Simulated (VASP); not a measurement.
VASP runs on Y$_{2}$CN$_{2}$O$_{2}$ (space group P-3m1) share one base input (PBEsol GGA, plane waves, VASP's PBE PAW potentials (set 64)) and change the settings named in each case.

**KPOINTS**
```
K-points
0
G
 7 7 3
0 0 0
```

### POSCAR
```
Y2C(NO)2
1.0
  3.6693980000   0.0000000000   0.0000000000
 -1.8346990000   3.1777920000   0.0000000000
  0.0000000000   0.0000000000   8.1035090000
Y C N O
2 1 2 2
Cart
 -0.0000018347   2.1185290593   5.4902894177
  1.8347008347   1.0592629407   2.6132195823
  0.0000000000   0.0000000000   0.0000000000
  0.0000000000   0.0000000000   1.2167418764
  0.0000000000   0.0000000000   6.8867671237
 -0.0000018347   2.1185290593   3.2143378799
  1.8347008347   1.0592629407   4.8891711201
```

**INCAR**
```
SYSTEM = Y2C(NO)2
PREC = Accurate; ENCUT = 400; LREAL = .False.
LASPH = .True.
EDIFF = 1E-6; NELM = 100; ALGO = Normal
LMAXMIX = 4
ISMEAR = 0; SIGMA = 0.01
GGA = PS
ISIF = 2
LWAVE = .False.; LCHARG = .False.
```

POTCAR, in this order: Y_sv C N O (PBE.64 set). Program: vasp_std.

| change | E(σ→0) (eV/atom) | pressure (GPa) | largest force (eV/Å) |
|---|---|---|---|
| base run | -9.5177 | -0.68 | 1.618 |
| GGA removed, POTCAR Y_sv C N O (LDA.64 set) | -9.9390 | … | … |
| GGA_COMPAT = .FALSE., LNONCOLLINEAR = .TRUE., LSORBIT = .TRUE., MAGMOM = 0.0 0.0 0.0 0.0 0.0 0.0 0.0 0.0 0.0 0.0 0.0 0.0 0.0 0.0 0.0 0.0 0.0 0.0 0.0 0.0 0.0, program vasp_ncl | -9.5311 | -0.69 | 1.617 |
| KPOINTS 5×5×2 Γ-centred mesh | -9.5169 | -0.72 | 1.621 |

Problem. Some entries are withheld; supply them.

Solution. 
- GGA removed, POTCAR Y_sv C N O (LDA.64 set), pressure (GPa): -4.41
- GGA removed, POTCAR Y_sv C N O (LDA.64 set), largest force (eV/Å): 1.175

Energies of different potentials or functionals have different zeros.  At 400 eV the pressure can carry a Pulay error.

Left out are runs that ran out of time, are held back, or changed the cell or the kind of run, fixed moments of cells without a moment, rows past the twelfth, gaps on odd meshes, pressures of charged cells and columns that move by less than the noise.

The structure comes from a computed database's Y2CN2O2 entry; how it stands against other phases isn't given here. The cell was not relaxed at this level, forces remain on its atoms, its lattice was scaled by up to 2.5 %.
